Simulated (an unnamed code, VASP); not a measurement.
# Ni (100): VASP beside the unnamed code, part 2 of 2

One calculation is typed for both programs; each brings its own data sets. How far apart do they land? Of the first pair: The structure shown is the start of the unnamed-code relaxation below; VASP solves that cell, so the two are compared at the walk's first step.

VASP 6.6.1 and the unnamed code.

So far: Starting point; the unnamed code: relaxation, PBEsol.

## Step 3: VASP: single point, PBEsol, start cell, pair 1

Level of this step: PBEsol, spin-polarised from a ferromagnetic start; plane waves and PAW (Ni) (VASP).

The same cell, functional, mesh and smearing now go to VASP, with its own data sets.

Lines of VASP's logs that name or quote its potential files are left out.

Input file INCAR:

```
SYSTEM = Ni
PREC = Accurate
ENCUT = 520
EDIFF = 1E-06
NELM = 200
ISMEAR = -1
SIGMA = 0.1
LREAL = .FALSE.
ALGO = Normal
GGA = PS
NBANDS = 30
ISPIN = 2
MAGMOM = 0.76 0.68 0.69 0.75
LASPH = .TRUE.
LMAXMIX = 4
LORBIT = 11
LWAVE = .FALSE.
LCHARG = .FALSE.
ISIF = 2
LDIPOL = .TRUE.
IDIPOL = 3
DIPOL = 0.5 0.5 0.5
LVHAR = .TRUE.
GGA_COMPAT = .FALSE.
NELMDL = -8
KPAR = 2
```

Input file POSCAR:

```
Ni
1.0
    2.4890158698      0.0000000000      0.0000000000
    0.0000000000      2.4890158698      0.0000000000
    0.0000000000      0.0000000000     23.2800000000
Ni
4
Direct
    0.5000000262      0.5000000262      0.3865979381
    0.0000000262      0.0000000262      0.4621993127
    0.5000000262      0.5000000262      0.5378006873
    0.0000000262      0.0000000262      0.6134020619
```

Input file KPOINTS:

```
Automatic mesh
0
Gamma
12 12 1
0 0 0
```

PAW data sets: Ni (PBE family, release 64).

The run is started by

```
mpirun -np 2 vasp_std
```

Numbers of over 12 decimals in the logs are rounded to 6 here.

Output:

```text
[banner, memory and clock lines left out]
running    2 mpi-ranks, on    1 nodes
 distrk:  each k-point on    1 cores,    2 groups
 distr:  one band on    1 cores,    1 groups

 POSCAR found type information on POSCAR Ni
 POSCAR found :  1 types and       4 ions
|                                                                             |
|               ----> ADVICE to this user running VASP <----                  |
|                                                                             |
|     You enforced a specific xc type in the INCAR file but a different       |
|     [... a line on the potential file left out ...]
|     I HOPE YOU KNOW WHAT YOU ARE DOING!                                     |
|                                                                             |

 LDA part: xc-table for (Slater+PW92), standard interpolation
 POSCAR, INCAR and KPOINTS ok, starting setup
 FFT: planning ... GRIDC
 FFT: planning ... GRID_SOFT
 FFT: planning ... GRID
 WAVECAR not read
 entering main loop
       N       E                     dE             d eps       ncg     rms          rms(c)
DAV:   1     0.263930446290E+03    0.26393E+03   -0.17238E+04  3360   0.134E+03
DAV:   2    -0.108165601591E+02   -0.27475E+03   -0.26188E+03  3414   0.297E+02
DAV:   3    -0.266056353911E+02   -0.15789E+02   -0.15397E+02  3776   0.102E+02
DAV:   4    -0.268211319507E+02   -0.21550E+00   -0.21536E+00  4004   0.131E+01
DAV:   5    -0.268257363231E+02   -0.46044E-02   -0.46042E-02  5066   0.123E+00
DAV:   6    -0.268258027799E+02   -0.66457E-04   -0.66457E-04  4046   0.148E-01
DAV:   7    -0.268258055847E+02   -0.28048E-05   -0.28047E-05  4880   0.247E-02
DAV:   8    -0.268258056502E+02   -0.65567E-07   -0.65600E-07  2710   0.383E-03    0.194E+01
DAV:   9    -0.265836180576E+02    0.24219E+00   -0.48564E+01  3838   0.104E+02    0.255E+01
DAV:  10    -0.279705071723E+02   -0.13869E+01   -0.27554E+01  3854   0.137E+02    0.266E+01
DAV:  11    -0.225897328148E+02    0.53808E+01   -0.78834E+00  4264   0.612E+01    0.826E+00
DAV:  12    -0.265976195883E+02   -0.40079E+01   -0.21648E+01  3982   0.736E+01    0.284E+01
DAV:  13    -0.232005814960E+02    0.33970E+01   -0.18833E+01  4036   0.551E+01    0.174E+01
DAV:  14    -0.223621737812E+02    0.83841E+00   -0.41443E+00  3822   0.244E+01    0.567E+00
[...]
DAV:  27    -0.225230724743E+02    0.11104E-02   -0.46529E-04  5090   0.270E-01    0.330E-01
DAV:  28    -0.225230494322E+02    0.23042E-04   -0.10883E-04  4422   0.117E-01    0.270E-01
DAV:  29    -0.225236673552E+02   -0.61792E-03   -0.21442E-04  3978   0.151E-01    0.170E-01
DAV:  30    -0.225239173978E+02   -0.25004E-03   -0.75817E-05  4084   0.104E-01    0.115E-01
DAV:  31    -0.225244543898E+02   -0.53699E-03   -0.55228E-05  4244   0.957E-02    0.586E-02
DAV:  32    -0.225247400509E+02   -0.28566E-03   -0.23836E-05  3756   0.424E-02    0.355E-02
DAV:  33    -0.225247563915E+02   -0.16341E-04   -0.76269E-06  3240   0.295E-02    0.224E-02
DAV:  34    -0.225247568909E+02   -0.49941E-06   -0.19924E-06  2528   0.148E-02
   1 F= -.22524757E+02 E0= -.22399872E+02  d E =-.249770E+00  mag=     2.6983
```

Hardware: 2 MPI ranks of AMD EPYC 9R14 (Zen 4), shared host.

OUTCAR, selected parts (step 3):

```text
ion  position               nearest neighbor table
   1  0.500  0.500  0.387-   2 2.49   2 2.49   2 2.49   2 2.49
   2  0.000  0.000  0.462-   1 2.49   3 2.49   1 2.49   3 2.49   1 2.49   3 2.49   1 2.49   3 2.49

  LATTYP: Found a simple tetragonal cell.
 ALAT       =     2.4890158698
 C/A-ratio  =     9.3530942420

 Subroutine GETGRP returns: Found 16 space group operations
 (whereof  8 operations were pure point group operations)

The static configuration has the point symmetry C_4v.
 The point group associated with its full space group is D_4h.

 Found     28 irreducible k-points:

   k-points           NKPTS =     28   k-points in BZ     NKDIM =     28   number of bands    NBANDS=     30

   dimension x,y,z NGX =    20 NGY =   20 NGZ =  180
   dimension x,y,z NGXF=    40 NGYF=   40 NGZF=  360

   ENCUT  =  520.0 eV  38.22 Ry    6.18 a.u.   4.63  4.63 43.29*2*pi/ulx,y,z

   NELECT =      40.0000    total number of electrons

 k-points in reciprocal lattice and weights: Automatic mesh
   0.00000000  0.00000000  0.00000000       0.007
   0.08333333  0.00000000  0.00000000       0.028
   0.16666667  0.00000000  0.00000000       0.028
   0.25000000  0.00000000  0.00000000       0.028
   0.33333333  0.00000000  0.00000000       0.028
   0.41666667  0.00000000  0.00000000       0.028
   0.50000000  0.00000000  0.00000000       0.014
   0.08333333  0.08333333  0.00000000       0.028
   0.16666667  0.08333333  0.00000000       0.056
[...]
0.50000000  0.41666667  0.00000000       0.028
   0.50000000  0.50000000  0.00000000       0.007

 dipolmoment           0.000000      0.000000     -0.000168 electrons x Angstroem

 average (electrostatic) potential at core
       1 -91.3890       2 -91.7177       3 -91.7184       4 -91.3899

 E-fermi :  -0.6383

 spin component 1
 k-point     1 :       0.0000    0.0000    0.0000
  band No.  band energies     occupation
    ...
     19      -1.5308      0.99987
     20      -1.2871      0.99848
     21      -1.1878      0.99591
     22      -1.1610      0.99466
     23      -1.1610      0.99466
     24      -0.5289      0.25081
     25       1.0788      0.00000
     26       4.4713      0.00000
     27       4.5325      0.00000
     28       5.3084      0.00000
    ...

 k-point     2 :       0.0833    0.0000    0.0000
  band No.  band energies     occupation
    ...
     19      -1.4244      0.99961
     20      -1.3946      0.99948
     21      -1.3553      0.99923
     22      -1.2241      0.99715
     23      -1.1391      0.99336
     24      -0.1538      0.00780
     25       1.4966      0.00000
     26       4.6418      0.00000
     27       4.7018      0.00000
     28       5.4869      0.00000
    ...

 k-point     3 :       0.1667    0.0000    0.0000
  band No.  band energies     occupation
    ...
     19      -1.4714      0.99976
     20      -1.4469      0.99969
     21      -1.2958      0.99861
     22      -1.2350      0.99744
     23      -1.1440      0.99367
     24       0.5822      0.00001
     25       2.4272      0.00000
     26       5.1422      0.00000
     27       5.2146      0.00000
     28       6.0218      0.00000
    ...

 k-point     4 :       0.2500    0.0000    0.0000
  band No.  band energies     occupation
    ...
     19      -1.6290      0.99995
     20      -1.4620      0.99974
     21      -1.2039      0.99651
     22      -1.2012      0.99642
     23      -0.8113      0.84941
     24       1.4690      0.00000
     25       3.5807      0.00000
     26       5.9297      0.00000
     27       6.0749      0.00000
     28       6.9067      0.00000
    ...

 k-point     5 :       0.3333    0.0000    0.0000
  band No.  band energies     occupation
    ...
     18      -1.5997      0.99993
     19      -1.4207      0.99960
     20      -1.4025      0.99952
     21      -1.2988      0.99865
     22      -1.1961      0.99623
     23      -0.2169      0.01457
     24       2.3495      0.00000
     25       4.7221      0.00000
     26       4.8663      0.00000
     27       6.6721      0.00000
    ...

 k-point     6 :       0.4167    0.0000    0.0000
  band No.  band energies     occupation
    ...
     18      -1.4627      0.99974
     19      -1.3248      0.99896
     20      -1.2182      0.99698
     21      -1.1562      0.99439
     22      -0.7762      0.79881
     23       0.3595      0.00005
     24       1.8683      0.00000
     25       4.1425      0.00000
     26       4.1698      0.00000
     27       6.6490      0.00000
    ...

  Total       -4.5298120     -4.5298120     -2.9302767      0.0000000     -0.0000000     -0.0000000
  in kB      -50.3213699    -50.3213699    -32.5522417      0.0000000     -0.0000000     -0.0000000
  external PRESSURE =     -44.3983272 kB  Pullay stress =       0.0000000 kB

  energy-cutoff  :      520.00
  volume of cell :      144.22
      direct lattice vectors                 reciprocal lattice vectors
     2.489015870  0.000000000  0.000000000     0.401765217  0.000000000  0.000000000
     0.000000000  2.489015870  0.000000000     0.000000000  0.401765217  0.000000000
     0.000000000  0.000000000 23.280000000     0.000000000  0.000000000  0.042955326

 POSITION                                       TOTAL-FORCE (eV/Angst)
 -----------------------------------------------------------------------------------
      1.24451      1.24451      9.00000         0.000000      0.000000      0.678988
      0.00000      0.00000     10.76000         0.000000     -0.000000     -0.380117
      1.24451      1.24451     12.52000         0.000000      0.000000      0.380613
      0.00000      0.00000     14.28000         0.000000     -0.000000     -0.679485
 -----------------------------------------------------------------------------------
    total drift:                               -0.000000     -0.000000      0.001779

  FREE ENERGIE OF THE ION-ELECTRON SYSTEM (eV)
  ---------------------------------------------------
  free  energy   TOTEN  =       -22.5247568909 eV

  energy  without entropy=      -22.2749871463  energy(sigma->0) =      -22.39987202

 vacuum level on the upper side and lower side of the slab         4.340         4.345

 total charge
# of ion       s       p       d       tot
------------------------------------------
    1        0.472   0.339   8.312   9.123
    2        0.496   0.499   8.305   9.300
    3        0.496   0.499   8.307   9.301
    4        0.472   0.339   8.313   9.124
--------------------------------------------------
tot          1.936   1.675  33.237  36.847

 magnetization (x)
# of ion       s       p       d       tot
------------------------------------------
    1       -0.002  -0.017   0.747   0.728
    2       -0.007  -0.023   0.680   0.650
    3       -0.007  -0.023   0.679   0.649
    4       -0.002  -0.017   0.746   0.727
--------------------------------------------------
tot         -0.018  -0.079   2.852   2.754

[... 6 further parts left out ...]
```

The magnetic state follows from one typed start and may not be the lowest.

## Step 4: Differences

Known differences besides the potentials themselves: VASP starts from the moments at which the unnamed code ended; the data sets hold 72 valence electrons in the unnamed code (on its default PAW (the set named soft_2) files) and 40 in VASP; the cutoff is 420 eV in the unnamed code and 520 eV in VASP; the unnamed code makes its cores anew for this functional, VASP keeps those of its PBE data sets. Total energies have different zeros and are not compared.

Forces (eV/Å; atoms numbered as in POSCAR):

```
atom       unnamed x, y, z          VASP x, y, z
 Ni1   0.000, 0.000, 0.692   0.000, 0.000, 0.679
 Ni2  0.000, 0.000, -0.389  0.000, 0.000, -0.380
 Ni3   0.000, 0.000, 0.389   0.000, 0.000, 0.381
 Ni4  0.000, 0.000, -0.692  0.000, 0.000, -0.679
```

The forces differ by 6.2 meV/Å r.m.s., which is 2.0 % of the r.m.s. force of 0.318 eV/Å (both taken over all components). VASP's last cycles still show a density residual of 2e-03, so its state may not be settled. Moments aren't recorded for both runs of this pair, so they may hold unlike magnetic states. Where the cell holds vacuum, a pressure given here is an average over it and none of the material.

## Step 5: unnamed code: relaxation, PBEsol

This run makes the geometry at which the two programs are then compared.

The structure compared here is the end of the unnamed-code relaxation.

This is the run of step 2 again, met here at its other cell.

## Step 6: VASP: single point, PBEsol, relaxed atoms in a fixed cell, pair 2

The same cell, functional, mesh and smearing now go to VASP, with its own data sets.

INCAR, as its differences from that of step 3:

```diff
@@ -21,3 +21,3 @@
 IDIPOL = 3
-DIPOL = 0.5 0.5 0.5
+DIPOL = 0.5 0.5 0.498
 LVHAR = .TRUE.
```

Input file POSCAR:

```
Ni
1.0
    2.4890158698      0.0000000000      0.0000000000
    0.0000000000      2.4890158698      0.0000000000
    0.0000000000      0.0000000000     23.2800000000
Ni
4
Direct
    0.5000000000      0.5000000000      0.3865979381
    0.0000000000      0.0000000000      0.4621993127
    0.5000000000      0.5000000000      0.5359269223
    0.0000000000      0.0000000000      0.6060994513
```

KPOINTS is that of step 3.

The run is started by

```
mpirun -np 2 vasp_std
```

Output:

```text
[banner, memory and clock lines left out]
running    2 mpi-ranks, on    1 nodes
[...]
[... a notice as in an earlier step ...]

 LDA part: xc-table for (Slater+PW92), standard interpolation
 POSCAR, INCAR and KPOINTS ok, starting setup
[...]
entering main loop
       N       E                     dE             d eps       ncg     rms          rms(c)
DAV:   1     0.266057049337E+03    0.26606E+03   -0.17280E+04  3360   0.134E+03
DAV:   2    -0.104534979796E+02   -0.27651E+03   -0.26367E+03  3432   0.298E+02
DAV:   3    -0.266582878255E+02   -0.16205E+02   -0.15810E+02  3786   0.103E+02
DAV:   4    -0.268819558087E+02   -0.22367E+00   -0.22352E+00  3972   0.135E+01
[...]
DAV:  45    -0.225771882094E+02   -0.11703E-05   -0.70743E-09  2254   0.749E-04    0.461E-04
DAV:  46    -0.225771894716E+02   -0.12621E-05   -0.94774E-09  2320   0.696E-04    0.222E-04
DAV:  47    -0.225771901649E+02   -0.69335E-06   -0.29609E-09  2232   0.498E-04
   1 F= -.22577190E+02 E0= -.22455785E+02  d E =-.242811E+00  mag=     2.6705
```

From OUTCAR (step 6):

```text
  Total       -3.3964189     -3.3964189     -1.1660547      0.0000000      0.0000000      0.0000000
  in kB      -37.7305842    -37.7305842    -12.9536215      0.0000000      0.0000000      0.0000000
  external PRESSURE =     -29.4715966 kB  Pullay stress =       0.0000000 kB

 POSITION                                       TOTAL-FORCE (eV/Angst)
 -----------------------------------------------------------------------------------
      1.24451      1.24451      9.00000        -0.000000      0.000000      0.659513
      0.00000      0.00000     10.76000         0.000000     -0.000000     -0.654024
      1.24451      1.24451     12.47638        -0.000000     -0.000000     -0.010571
      0.00000      0.00000     14.11000        -0.000000     -0.000000      0.005083
 -----------------------------------------------------------------------------------
    total drift:                               -0.000000     -0.000000     -0.000119

  FREE ENERGIE OF THE ION-ELECTRON SYSTEM (eV)
  ---------------------------------------------------
  free  energy   TOTEN  =       -22.5771901649 eV

  energy  without entropy=      -22.3343788500  energy(sigma->0) =      -22.45578451

 magnetization (x)
# of ion       s       p       d       tot
------------------------------------------
    1       -0.002  -0.016   0.741   0.723
    2       -0.007  -0.023   0.671   0.641
    3       -0.007  -0.024   0.671   0.640
    4       -0.003  -0.017   0.731   0.712
--------------------------------------------------
tot         -0.019  -0.080   2.815   2.716

[... 2 parts as in an earlier step ...]

[... 1 further part left out ...]
[key lines of the parts left out:]
E-fermi :  -0.6396
```

## Step 7: Side by side

What differs besides the data sets and the points named for the pairs above, as far as they apply: the data sets hold 72 valence electrons in the unnamed code (on its default PAW (the set named soft_2) files) and 40 in VASP; site moments are counted in spheres of each program's own size. Total energies have different zeros and are not compared.

Both answers:

```
                                   quantity  unnamed  VASP  difference
                          total moment (μB)    2.72  2.67       +0.05
                         moment on Ni1 (μB)    0.76  0.72       +0.03
                         moment on Ni4 (μB)    0.74  0.71       +0.03
                         moment on Ni2 (μB)    0.68  0.64       +0.04
                         moment on Ni3 (μB)    0.69  0.64       +0.05
 work function, lower of the two faces (eV)    4.99  4.98       +0.02
work function, higher of the two faces (eV)    4.99  4.98       +0.02
```

Forces (eV/Å; atoms numbered as in POSCAR):

```
atom       unnamed x, y, z          VASP x, y, z
 Ni1   0.000, 0.000, 0.671   0.000, 0.000, 0.660
 Ni2  0.000, 0.000, -0.670  0.000, 0.000, -0.654
 Ni3  0.000, 0.000, -0.003  0.000, 0.000, -0.011
 Ni4   0.000, 0.000, 0.002   0.000, 0.000, 0.005
```

The forces differ by 6.3 meV/Å r.m.s., which is 2.3 % of the r.m.s. force of 0.268 eV/Å (both taken over all components). Where the cell holds vacuum, a pressure given here is an average over it and none of the material.

## Step 8: What came out

```yaml
r_m_s_force_difference_single_point_pbesol_start_cell_pair_1: 2.0 % of the r.m.s. force
r_m_s_force_difference_single_point_pbesol_relaxed_atoms_in_a_fixed_cell_pair_2: 2.3 % of the r.m.s. force
```

The r.m.s. force difference is 2.3 % of the r.m.s. force (single point, PBEsol, relaxed atoms in a fixed cell, pair 2), within the 3 % picked in this series as the mark of a large difference. The data sets hold unlike numbers of valence electrons (72 in the unnamed code and 40 in VASP), so part of the differences may come from the potentials. How closely two codes agree says nothing of how well the functional describes the real material.

[Lines on the potential files, build, host, timing and source positions are cut from VASP's logs without a mark.]

[Logs are printed without paths, hosts, clocks, repeated set-up lines and the standing remarks that a program may print on its own settings, such as how far it seeks lower states.]

[Hosts, paths, dates, database ids (printed as entryN), source tags and the programs' standing remarks are cut or masked in the printed files.]

[VASP runs that did not converge can be left out without a line of their own.]
